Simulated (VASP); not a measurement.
VASP runs on Os (hcp) share one base input (PBE GGA, plane waves, VASP's PBE PAW potentials (set 64)) and change the settings named in each case.

KPOINTS:
```
kpoints
0
G
  14 14 8
```

INCAR:
```
! general
SYSTEM   =  Os
PREC     =  Accurate
ENCUT    =  400
LREAL    =  .FALSE.
LASPH    =  .TRUE.

! electronic loop
EDIFF    =  1E-6
NELM     =  100
ALGO     =  Normal
LMAXMIX  =  6

! smearing
ISMEAR   =  1
SIGMA    =  0.1

! functional
GGA      =  PE

! ions
ISIF     =  2

! output
LWAVE    =  .FALSE.
LCHARG   =  .FALSE.
```

POSCAR:
```
Os
1
    1.3923000000    -2.4115340000     0.0000000000
    1.3923000000     2.4115340000     0.0000000000
    0.0000000000     0.0000000000     4.4064000000
Os
2
Direct
  0.3333330000   0.6666670000   0.2500000000
  0.6666670000   0.3333330000   0.7500000000
```

POTCAR, in this order: Os (PBE.64 set). Program: vasp_std.

```csv
change,E(σ→0) (eV/atom),−TS (eV)
base run,-11.2225,-0.0015
"ISMEAR = 0, NELECT = 15.5, SIGMA = 0.05",-13.3348,-0.0014
"ISMEAR = 0, NELECT = 15.9, SIGMA = 0.05",[?],[?]
"ISMEAR = 0, NELECT = 15.98, SIGMA = 0.05",[?],[?]
"ISMEAR = 0, NELECT = 16.02, SIGMA = 0.05",-11.1359,-0.0029
"ISMEAR = 0, NELECT = 16.1, SIGMA = 0.05",-10.7882,-0.0026
"ISMEAR = 0, NELECT = 16.5, SIGMA = 0.05",-9.0061,-0.0018
```

### Question
Complete the blanks.

### Answer

- ISMEAR = 0, NELECT = 15.98, SIGMA = 0.05, E(σ→0) (eV/atom): -11.3090
- ISMEAR = 0, NELECT = 15.98, SIGMA = 0.05, −TS (eV): -0.0028
- ISMEAR = 0, NELECT = 15.9, SIGMA = 0.05, E(σ→0) (eV/atom): -11.6539
- ISMEAR = 0, NELECT = 15.9, SIGMA = 0.05, −TS (eV): -0.0023

Charged cells carry a uniform compensating background. Unless said otherwise, spin-orbit coupling is left out, though it shifts the bands of the heavy elements here.

Left out are runs that ran out of time, are held back, or changed the cell or the kind of run, fixed moments of cells without a moment, rows past the twelfth, gaps on odd meshes, pressures of charged cells and columns that move by less than the noise.

The compound is Os in the hcp structure. The cell was not relaxed at this level.
